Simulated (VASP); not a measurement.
# SrTiSi with PBEsol + D4: from relaxation to properties, part 3 of 5

Wanted: the relaxed cell of SrTiSi and its properties. The cell is invented: it takes the structure of a Materials Project entry for SrSiGe (space group 187 there), with some of its atoms replaced by other elements, volume scaled by an estimate. It may not be a known or stable phase.

VASP 6.6.1, plane waves and PAW; the level of theory is named at each step.

Still holding for the runs below: The k-mesh is coarse for a metal.

So far. Step 2 (Rough relaxation of the start cell): It ends with forces that vanish by symmetry and a pressure of -0.14 GPa. Step 3 (Relaxing cell and atoms (PBEsol + D4)): It ends with forces that vanish by symmetry and a pressure of 0.02 GPa. The relaxed cell has a = 4.373, c = 4.452 Å (conventional setting).

## 4. Density, ELF and potential (PBEsol + D4)

Level of this step: PBEsol with D4; plane waves and PAW (Sr_sv, Ti_sv, Si); invented cell (VASP).

A single point on the relaxed cell gives a clean self-consistent state, with density, ELF and potential written out.

File INCAR:

```
SYSTEM = SrTiSi
PREC = Accurate
ENCUT = 400
EDIFF = 1E-06
NELM = 100
ISMEAR = 1
SIGMA = 0.2
LREAL = .FALSE.
ALGO = Normal
GGA = PS
IVDW = 13
NBANDS = 19
LORBIT = 11
LWAVE = .FALSE.
LCHARG = .TRUE.
ISIF = 2
LELF = .TRUE.
LVHAR = .TRUE.
```

File POSCAR:

```
SrTiSi
1.0
    4.3727343976     -0.0000000405      0.0000000000
   -2.1863677692      3.7868990370      0.0000000000
    0.0000000000      0.0000000000      4.4524079147
Sr Ti Si
1 1 1
Direct
    0.6666666700      0.3333333300      0.0000000000
    0.0000000000      0.0000000000      0.5000000000
    0.3333333300      0.6666666700      0.5000000000
```

File KPOINTS:

```
Automatic mesh
0
Gamma
7 7 6
0 0 0
```

Potentials, in the order of the species: Sr_sv, Ti_sv and Si (PBE family, release 64).

Command:

```console
> mpirun -np 1 vasp_std
```

The log of the run:

```text
[... set-up lines as in an earlier step ...]
 entering main loop
       N       E                     dE             d eps       ncg     rms          rms(c)
DAV:   1     0.194239136960E+03    0.19424E+03   -0.11561E+04  1216   0.113E+03
DAV:   2     0.298652424104E+01   -0.19125E+03   -0.18709E+03  1245   0.336E+02
DAV:   3    -0.176278285636E+02   -0.20614E+02   -0.20346E+02  2226   0.894E+01
DAV:   4    -0.188006486724E+02   -0.11728E+01   -0.11688E+01  1543   0.192E+01
DAV:   5    -0.188692960519E+02   -0.68647E-01   -0.68628E-01  1900   0.392E+00    0.260E+01
DAV:   6    -0.177388039159E+02    0.11305E+01   -0.43178E+01  1525   0.355E+01    0.122E+01
DAV:   7    -0.164193078488E+02    0.13195E+01   -0.30502E+01  1595   0.309E+01    0.121E+01
DAV:   8    -0.159150041483E+02    0.50430E+00   -0.37312E+00  1581   0.118E+01    0.222E+00
DAV:   9    -0.159089235613E+02    0.60806E-02   -0.18821E-01  1695   0.246E+00    0.152E+00
DAV:  10    -0.158981447006E+02    0.10779E-01   -0.31963E-02  1883   0.950E-01    0.892E-01
DAV:  11    -0.158958176837E+02    0.23270E-02   -0.14599E-02  1850   0.694E-01    0.191E-01
DAV:  12    -0.158957533229E+02    0.64361E-04   -0.71204E-04  1698   0.158E-01    0.802E-02
DAV:  13    -0.158957444485E+02    0.88744E-05   -0.40959E-05  1717   0.389E-02    0.589E-02
DAV:  14    -0.158957447819E+02   -0.33335E-06   -0.92064E-06  1799   0.200E-02
   1 F= -.16252693E+02 E0= -.16255293E+02  d E =0.779996E-02
```

Wall time 33 s (1 MPI rank of Intel Xeon Platinum 8375C at 2.90GHz (Ice Lake), shared host); peak memory 0.19 GiB.

Parts of OUTCAR (step 4):

```text
  LATTYP: Found a hexagonal cell.
 ALAT       =     4.3727343976
 C/A-ratio  =     1.0182205252

The static configuration has the point symmetry D_3h.

 Found     32 irreducible k-points:

   ENCUT  =  400.0 eV  29.40 Ry    5.42 a.u.   7.13  7.13  7.26*2*pi/ulx,y,z

   NELECT =      26.0000    total number of electrons

 E-fermi :   4.6777

 k-point     1 :       0.0000    0.0000    0.0000
  band No.  band energies     occupation
    ...
      9      -3.5496      2.00000
     10       2.7451      2.00000
     11       2.7451      2.00000
     12       3.3002      2.00000
     13       4.7061      0.76226
     14       5.1921     -0.00167
     15       5.1921     -0.00167
     16       6.7359     -0.00000
     17       6.9329     -0.00000
     18       6.9329     -0.00000
    ...

 k-point     2 :       0.1429    0.0000    0.0000
  band No.  band energies     occupation
    ...
      9      -3.3558      2.00000
     10       2.3521      2.00000
     11       2.8865      2.00000
     12       3.4649      2.00000
     13       4.3469      2.04118
     14       5.1022     -0.01056
     15       5.4357     -0.00000
     16       6.3437     -0.00000
     17       6.9001     -0.00000
     18       7.1086     -0.00000
    ...

  DFT-D4 for vdW energy calculation

  Edisp (eV):   -0.35695

  Total       0.09084     0.09084     0.13663    -0.00000    -0.00000     0.00000
  in kB       1.97410     1.97410     2.96915    -0.00000    -0.00000     0.00000
  external pressure =        2.31 kB  Pullay stress =        0.00 kB

  energy-cutoff  :      400.00
  volume of cell :       73.73
      direct lattice vectors                 reciprocal lattice vectors
     4.372734398 -0.000000040  0.000000000     0.228689857  0.132034186  0.000000000
    -2.186367769  3.786899037  0.000000000     0.000000002  0.264068304  0.000000000
     0.000000000  0.000000000  4.452407915     0.000000000  0.000000000  0.224597570

 POSITION                                       TOTAL-FORCE (eV/Angst)
 -----------------------------------------------------------------------------------
      2.18637      1.26230      0.00000         0.000000     -0.000000      0.000000
      0.00000      0.00000      2.22620         0.000000      0.000000      0.000000
     -0.00000      2.52460      2.22620        -0.000000      0.000000      0.000000
 -----------------------------------------------------------------------------------
    total drift:                               -0.000015      0.000009      0.000000

  FREE ENERGIE OF THE ION-ELECTRON SYSTEM (eV)
  ---------------------------------------------------
  free  energy   TOTEN  =       -16.2526927470 eV

  energy  without entropy=      -16.2604927072  energy(sigma->0) =      -16.25529273

 total charge
# of ion       s       p       d       tot
------------------------------------------
    1        2.031   5.731   0.249   8.010
    2        2.222   6.084   1.926  10.232
    3        0.785   0.937   0.000   1.722
--------------------------------------------------
tot          5.038  12.752   2.175  19.964

[... 3 parts as in an earlier step ...]

[... 7 further parts left out ...]
```

This step gave:

```yaml
scf_cycles: 14
energy_at_zero_smearing: -16.26 eV
fermi_energy: 4.678 eV
pressure: 0.2306 GPa
```

Valence electrons inside each PAW sphere by angular momentum. Sphere charges, by row:

```
atom  s (e)  p (e)  d (e)  tot (e)
 Sr1  2.031  5.731  0.249     8.01
 Ti2  2.222  6.084  1.926    10.23
 Si3  0.785  0.937      0    1.722
```

Electrostatic potential energy in the ab plane at fractional z = 0.500, with atoms of Ti and Si within 0.2 Å of it. With pseudopotentials it is smooth inside the atoms' cores, unlike the true potential.

Ten even steps from '0' (-77 eV) to '9' (3 eV), each cell a mean:
```
13689999998631
46898778898633
78984226898766
99840005899888
99610017999999
98500159999999
98633689999999
99888999999999
99999999999999
99899999999999
77789999999999
44579999999986
22479999999863
12479999999741
```
Columns run along a (4.4 Å; values clipped at the 3rd and 97th percentile), rows up along b (4.4 Å). Atoms in or near the plane, at fractional coordinates: Ti at (0.00, 0.00), Si at (0.33, 0.67).

Valence density in the ab plane at fractional z = 0.500, with atoms of Ti and Si within 0.2 Å of it. It is the smooth field of the valence electrons, not physical close to the nuclei.

Ten steps, logarithmic in the rise over the least value, from '_' (0 e/Å³) to '@' (13 e/Å³), each cell a mean:
```
@@##==--::::::::::::--++%%@@
##++------------------++##%%
----------::::--------==++++
::::----::..::----::::::::::
::----::____::--::::::....::
::----::..::--::::::......::
::------------::::........::
::--------::::............::
::::----::::::............::
::----::::::..............::
--====--::................::
**##**==::..............::==
@@%%##==::..........::::++##
@@@@**--::::::::::::::--##@@
```
Columns run along a (4.4 Å), rows up along b (4.4 Å). Atoms in or near the plane, at fractional coordinates: Ti at (0.00, 0.00), Si at (0.33, 0.67).

ELF in the ab plane at fractional z = 0.500, with atoms of Ti and Si within 0.2 Å of it. It is the smooth field of the valence electrons, not physical close to the nuclei.

Values, 14 rows by 14 columns, each cell a mean:
```
0.87 0.59 0.27 0.33 0.65 0.80 0.80 0.81 0.79 0.59 0.26 0.30 0.68 0.91
0.53 0.32 0.32 0.63 0.80 0.77 0.74 0.79 0.80 0.59 0.27 0.30 0.57 0.70
0.23 0.32 0.65 0.80 0.70 0.50 0.54 0.76 0.81 0.59 0.26 0.22 0.31 0.31
0.32 0.63 0.80 0.67 0.35 0.19 0.40 0.75 0.80 0.59 0.24 0.12 0.13 0.14
0.64 0.79 0.74 0.43 0.12 0.15 0.47 0.78 0.79 0.59 0.26 0.10 0.13 0.29
0.77 0.80 0.67 0.41 0.28 0.45 0.69 0.80 0.75 0.53 0.28 0.19 0.32 0.57
0.79 0.80 0.73 0.65 0.65 0.73 0.79 0.77 0.67 0.44 0.26 0.27 0.47 0.68
0.78 0.81 0.82 0.81 0.81 0.80 0.77 0.65 0.48 0.29 0.24 0.32 0.53 0.69
0.69 0.71 0.72 0.72 0.71 0.68 0.61 0.46 0.31 0.21 0.22 0.32 0.49 0.62
0.34 0.34 0.34 0.34 0.34 0.37 0.34 0.28 0.23 0.20 0.23 0.28 0.33 0.35
0.21 0.26 0.25 0.18 0.13 0.16 0.22 0.27 0.28 0.27 0.24 0.19 0.14 0.14
0.45 0.51 0.40 0.22 0.09 0.14 0.29 0.42 0.44 0.39 0.26 0.12 0.12 0.25
0.86 0.83 0.54 0.24 0.12 0.33 0.55 0.64 0.63 0.52 0.25 0.12 0.31 0.62
0.96 0.86 0.46 0.21 0.28 0.61 0.74 0.76 0.74 0.57 0.24 0.21 0.54 0.88
```
Columns run along a (4.4 Å), rows up along b (4.4 Å). Atoms in or near the plane, at fractional coordinates: Ti at (0.00, 0.00), Si at (0.33, 0.67).

In this run the pressure is 0.23 GPa, small enough to go on.

## 5. Band structure (PBEsol + D4)

Levels along the symmetry lines show where the bands peak and cross; KPOINTS_OPT computes them in the converged potential.

File INCAR:

```
SYSTEM = SrTiSi
PREC = Accurate
ENCUT = 400
EDIFF = 1E-06
NELM = 100
ISMEAR = 1
SIGMA = 0.2
LREAL = .FALSE.
ALGO = Normal
GGA = PS
IVDW = 13
NBANDS = 26
LORBIT = 11
LWAVE = .FALSE.
LCHARG = .FALSE.
```

POSCAR is that of step 4.

KPOINTS is that of step 4.

File KPOINTS_OPT:

```
Line mode
16
Line-mode
Reciprocal
  0.00000000   0.00000000   0.00000000 GAMMA
  0.50000000   0.00000000   0.00000000 M

  0.50000000   0.00000000   0.00000000 M
  0.33333333   0.33333333   0.00000000 K

  0.33333333   0.33333333   0.00000000 K
  0.00000000   0.00000000   0.00000000 GAMMA

  0.00000000   0.00000000   0.00000000 GAMMA
  0.00000000   0.00000000   0.50000000 A

  0.00000000   0.00000000   0.50000000 A
  0.50000000   0.00000000   0.50000000 L

  0.50000000   0.00000000   0.50000000 L
  0.33333333   0.33333333   0.50000000 H

  0.33333333   0.33333333   0.50000000 H
  0.00000000   0.00000000   0.50000000 A

  0.50000000   0.00000000   0.50000000 L
  0.50000000   0.00000000   0.00000000 M

  0.33333333   0.33333333   0.00000000 K
  0.33333333   0.33333333   0.50000000 H
```

Command:

```console
> mpirun -np 1 vasp_std
```

The log of the run:

```text
[... set-up lines as in an earlier step ...]
 entering main loop
       N       E                     dE             d eps       ncg     rms          rms(c)
DAV:   1     0.198424200923E+03    0.19842E+03   -0.10694E+04  1664   0.829E+02
DAV:   2     0.165629925156E+01   -0.19677E+03   -0.18857E+03  1828   0.265E+02
DAV:   3    -0.179335336645E+02   -0.19590E+02   -0.19312E+02  3044   0.669E+01
DAV:   4    -0.188342591570E+02   -0.90073E+00   -0.89821E+00  2082   0.134E+01
DAV:   5    -0.188699108665E+02   -0.35652E-01   -0.35648E-01  2540   0.217E+00    0.260E+01
DAV:   6    -0.178037782359E+02    0.10661E+01   -0.19217E+01  1858   0.259E+01    0.124E+01
DAV:   7    -0.164145478163E+02    0.13892E+01   -0.21904E+01  1936   0.229E+01    0.116E+01
DAV:   8    -0.159343186694E+02    0.48023E+00   -0.23826E+00  1862   0.858E+00    0.214E+00
DAV:   9    -0.159047641531E+02    0.29555E-01   -0.19948E-01  2100   0.218E+00    0.113E+00
DAV:  10    -0.158976797301E+02    0.70844E-02   -0.17580E-02  2506   0.590E-01    0.762E-01
DAV:  11    -0.158970643513E+02    0.61538E-03   -0.27515E-03  1968   0.256E-01    0.361E-01
DAV:  12    -0.158957423084E+02    0.13220E-02   -0.52954E-03  2028   0.336E-01    0.440E-02
DAV:  13    -0.158957451042E+02   -0.27957E-05   -0.21351E-04  1960   0.851E-02    0.407E-02
DAV:  14    -0.158957420982E+02    0.30060E-05   -0.27953E-05  2164   0.207E-02    0.173E-02
DAV:  15    -0.158957417137E+02    0.38449E-06   -0.22084E-06  1832   0.825E-03
   1 F= -.16252690E+02 E0= -.16255310E+02  d E =0.786032E-02
 Start KPOINTS_OPT (optional k-point list driver)
k-point batch [1-32\144]
       N       E                     dE             ncg
DAV:   1    -0.561139811634E+04   -0.20878E+05     1664
DAV:   2    -0.118280420065E+05   -0.62166E+04     1762
DAV:   3    -0.124890912534E+05   -0.66105E+03     3084
DAV:   4    -0.125153634961E+05   -0.26272E+02     2032
DAV:   5    -0.125163831842E+05   -0.10197E+01     2508
DAV:   6    -0.125163925418E+05   -0.93576E-02     2098
DAV:   7    -0.125163929648E+05   -0.42298E-03     2540
DAV:   8    -0.125163929760E+05   -0.11217E-04     1702
DAV:   9    -0.125163929765E+05   -0.52298E-06     1480
[...]
k-point batch [129-144\144]
       N       E                     dE             ncg
DAV:   1     0.886966566318E+04   -0.14116E+05      832
DAV:   2     0.574551616246E+04   -0.31241E+04      916
DAV:   3     0.541485810760E+04   -0.33066E+03     1588
DAV:   4     0.540121387183E+04   -0.13644E+02     1030
DAV:   5     0.540073677017E+04   -0.47710E+00     1204
DAV:   6     0.540072867274E+04   -0.80974E-02     1020
DAV:   7     0.540072828811E+04   -0.38464E-03     1310
DAV:   8     0.540072828362E+04   -0.44848E-05      884
DAV:   9     0.540072828348E+04   -0.14412E-06      794
```

It took 2.2 min on 1 MPI rank; peak memory 0.22 GiB.

From OUTCAR (step 5):

```text
   k-points           NKPTS =     32   k-points in BZ     NKDIM =     32   number of bands    NBANDS=     26

   NELECT =      26.0000    total number of electrons

 E-fermi :   4.6799

 k-point     1 :       0.0000    0.0000    0.0000
  band No.  band energies     occupation
    ...
      9      -3.5490      2.00000
     10       2.7466      2.00000
     11       2.7466      2.00000
     12       3.3014      2.00000
     13       4.7063      0.77814
     14       5.1949     -0.00164
     15       5.1949     -0.00164
     16       6.7363     -0.00000
     17       6.9338     -0.00000
     18       6.9338     -0.00000
    ...

  DFT-D4 for vdW energy calculation

  Edisp (eV):   -0.35695

  Total      -0.01561    -0.01561     0.00681     0.00000    -0.00000     0.00000
  in kB      -0.33928    -0.33928     0.14805     0.00000    -0.00000     0.00000
  external pressure =       -0.18 kB  Pullay stress =        0.00 kB

 POSITION                                       TOTAL-FORCE (eV/Angst)
 -----------------------------------------------------------------------------------
      2.18637      1.26230      0.00000         0.000000     -0.000000      0.000000
      0.00000      0.00000      2.22620        -0.000000      0.000000      0.000000
     -0.00000      2.52460      2.22620        -0.000000      0.000000      0.000000
 -----------------------------------------------------------------------------------
    total drift:                               -0.000015      0.000009      0.000000

  FREE ENERGIE OF THE ION-ELECTRON SYSTEM (eV)
  ---------------------------------------------------
  free  energy   TOTEN  =       -16.2526896789 eV

  energy  without entropy=      -16.2605499963  energy(sigma->0) =      -16.25530978

[... 7 parts as in an earlier step ...]

[... 9 further parts left out ...]
```

This step gave:

```
SCF cycles   : 15
bands        : 26
Fermi energy : 4.680 eV
pressure     : -0.01768 GPa
```

Electronic bands along the path, in eV, zero at the Fermi level; # counts the bands kept:

```
          point     #2     #3     #4     #5     #6    #7    #8    #9
              Γ  -1.93  -1.93  -1.38   0.03   0.51  0.51  2.06  2.25
0.47 of the way  -2.78  -1.57  -1.01  -0.69   0.31  1.04  1.09  2.07
              M  -3.65  -1.25  -0.91  -0.90   0.09  0.15  1.28  1.80
0.53 of the way  -3.36  -1.72  -1.39  -0.58   0.00  0.29  1.30  1.92
              K  -2.72  -2.64  -1.49  -0.41  -0.11  0.41  1.27  2.24
0.47 of the way  -3.04  -1.47  -0.99  -0.87   0.34  0.54  1.25  1.73
              Γ  -1.93  -1.93  -1.38   0.03   0.51  0.51  2.06  2.25
0.53 of the way  -2.48  -1.98  -1.98   0.25   0.25  0.50  2.53  2.53
              A  -3.29  -2.01  -2.01   0.00   0.00  0.97  3.21  3.21
0.53 of the way  -2.75  -2.36  -1.61   0.05   0.16  0.88  1.10  1.64
              L  -2.73  -2.30  -1.10   0.15   0.22  0.28  0.66  0.91
0.53 of the way  -2.79  -2.15  -1.32  -0.19   0.05  0.59  0.90  0.93
              H  -2.86  -1.99  -1.45  -0.39   0.04  0.72  0.89  1.01
0.47 of the way  -2.60  -2.44  -1.56  -0.03   0.28  0.59  0.97  1.59
              A  -3.29  -2.01  -2.01   0.00   0.00  0.97  3.21  3.21
      jump to L  -2.73  -2.30  -1.10   0.15   0.22  0.28  0.66  0.91
0.53 of the way  -3.36  -1.65  -0.99  -0.52   0.14  0.14  1.00  1.50
              M  -3.65  -1.25  -0.91  -0.90   0.09  0.15  1.28  1.80
      jump to K  -2.72  -2.64  -1.49  -0.41  -0.11  0.41  1.27  2.24
0.47 of the way  -2.73  -2.27  -1.73  -0.18  -0.05  0.15  1.16  1.91
              H  -2.86  -1.99  -1.45  -0.39   0.04  0.72  0.89  1.01
```

Of the projections kept (Sr, Ti, Si), the largest for each band there; the rest of the weight can lie on other orbitals:

```
point       #2       #3       #4       #5       #6       #7       #8       #9
    Γ  Ti 0.66  Ti 0.66  Ti 0.78  Si 0.74  Ti 0.97  Ti 0.97  Sr 0.49  Ti 0.57
    M  Ti 0.42  Ti 0.57  Ti 0.58  Ti 0.79  Ti 0.91  Ti 0.95  Ti 0.89  Ti 0.77
    K  Si 0.46  Ti 0.47  Ti 0.60  Ti 0.88  Ti 0.90  Ti 0.97  Ti 0.98  Sr 0.78
    Γ  Ti 0.66  Ti 0.66  Ti 0.78  Si 0.74  Ti 0.97  Ti 0.97  Sr 0.49  Ti 0.57
    A  Si 0.50  Ti 0.67  Ti 0.67  Ti 0.90  Ti 0.90  Ti 0.99  Sr 0.45  Sr 0.45
    L  Si 0.45  Ti 0.47  Si 0.47  Ti 0.93  Sr 0.53  Ti 0.97  Ti 0.90  Ti 0.97
```

There is no gap at this level.

Of the bands kept, 3 cross the Fermi level on this path.

(Continued in part 4 of 5.)

[Lines on the potential files, build, host, timing and source positions are cut from VASP's logs without a mark.]

[Logs are printed without paths, hosts, clocks, repeated set-up lines and the standing remarks that a program may print on its own settings, such as how far it seeks lower states.]

[Hosts, paths, dates, database ids (printed as entryN), source tags and the programs' standing remarks are cut or masked in the printed files.]

[A measured line is paired with the nearest computed mode of its activity, which favours agreement.]

[In band tables of VASP the shares of atoms and orbitals are scaled to a sum of 1 inside the atoms' spheres.]
